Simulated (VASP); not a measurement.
Output of a VASP run:

### OSZICAR
```
       N       E                     dE             d eps       ncg     rms          rms(c)
DAV:   1     0.240144416286E+02    0.24014E+02   -0.36573E+03   592   0.799E+02
DAV:   2    -0.725665445682E+01   -0.31271E+02   -0.29576E+02   688   0.104E+02
DAV:   3    -0.824165600599E+01   -0.98500E+00   -0.98500E+00   648   0.249E+01
DAV:   4    -0.824534285521E+01   -0.36868E-02   -0.36868E-02   880   0.173E+00
DAV:   5    -0.824534674772E+01   -0.38925E-05   -0.38925E-05   704   0.421E-02    0.319E+00
DAV:   6    -0.802350284265E+01    0.22184E+00   -0.41636E-01   592   0.314E+00    0.206E+00
DAV:   7    -0.797977373733E+01    0.43729E-01   -0.19843E-01   680   0.225E+00    0.926E-01
DAV:   8    -0.797818009177E+01    0.15936E-02   -0.54910E-03   616   0.529E-01    0.181E-01
DAV:   9    -0.797816658726E+01    0.13505E-04   -0.69769E-05   800   0.708E-02    0.107E-01
DAV:  10    -0.797816748663E+01   -0.89937E-06   -0.58381E-05   672   0.412E-02    0.240E-02
DAV:  11    -0.797816592899E+01    0.15576E-05   -0.71584E-06   640   0.145E-02    0.454E-03
DAV:  12    -0.797816597184E+01   -0.42856E-07   -0.17593E-07   352   0.324E-03
   1 F= -.57385606E+01 E0= -.57385606E+01  d E =-.573856E+01
```

OUTCAR:
```
------------------------ aborting loop because EDIFF is reached ----------------------------------------
  FORCE on cell =-STRESS in cart. coord.  units (eV):
  Direction    XX          YY          ZZ          XY          YZ          ZX
  --------------------------------------------------------------------------------------
  Total        2.2370728      2.2370728      2.2370728      0.0000000      0.0000000      0.0000000
  in kB       99.8869185     99.8869185     99.8869185      0.0000000      0.0000000      0.0000000
  external PRESSURE =      -0.1130815 kB  Pullay stress =     100.0000000 kB
  volume of cell :       35.88
      direct lattice vectors                 reciprocal lattice vectors
     0.000000000  2.617885778  2.617885778    -0.190993818  0.190993818  0.190993818
     2.617885778  0.000000000  2.617885778     0.190993818 -0.190993818  0.190993818
     2.617885778  2.617885778  0.000000000     0.190993818  0.190993818 -0.190993818
 POSITION                                       TOTAL-FORCE (eV/Angst)
 -----------------------------------------------------------------------------------
      0.00000      0.00000      0.00000        -0.000000      0.000000      0.000000
      2.61789      2.61789      2.61789         0.000000     -0.000000     -0.000000
 -----------------------------------------------------------------------------------
    total drift:                                0.000000      0.000000      0.000000
  FREE ENERGIE OF THE ION-ELECTRON SYSTEM (eV)
  ---------------------------------------------------
  free  energy   TOTEN  =        -7.9781659718 eV

  energy  without entropy=       -7.9781659718  energy(sigma->0) =       -7.97816597
  enthalpy is  TOTEN    =        -5.7385606298 eV   P V=        2.2396053421

 reached required accuracy - stopping structural energy minimisation
```
(Selected blocks of OUTCAR.)

### POSCAR
```
MgSe
1
   -0.0000000000     2.6178857784     2.6178857784
    2.6178857784    -0.0000000000     2.6178857784
    2.6178857784     2.6178857784    -0.0000000000
Mg Se
1 1
Direct
  0.0000000000   0.0000000000   0.0000000000
  0.5000000000   0.5000000000   0.5000000000
```

### Question
Reconstruct the remaining input files.

### Answer
One answer among several that fit: the input of the run itself, PBEsol GGA, plane waves, VASP's PBE PAW potentials (set 64).

### KPOINTS
```
kpoints
0
G
 9 9 9
0 0 0
```

### INCAR
```
# general
SYSTEM  = MgSe
PREC    = Accurate
ENCUT   = 500
LREAL   = .False.
LASPH   = .True.

# electronic loop
EDIFF   = 1E-6
NELM    = 100
ALGO    = Normal
LMAXMIX = 4

# smearing
ISMEAR  = 0
SIGMA   = 0.05

# functional
GGA     = PS

# ions
IBRION  = 2
NSW     = 40
ISIF    = 3
EDIFFG  = -0.02
PSTRESS = 100

# output
LWAVE   = .False.
LCHARG  = .False.
```

POTCAR, in this order: Mg Se (PBE.64 set). Program: vasp_std.

The compound is MgSe in the rock salt structure. It was relaxed first under an external pressure of 10 GPa.
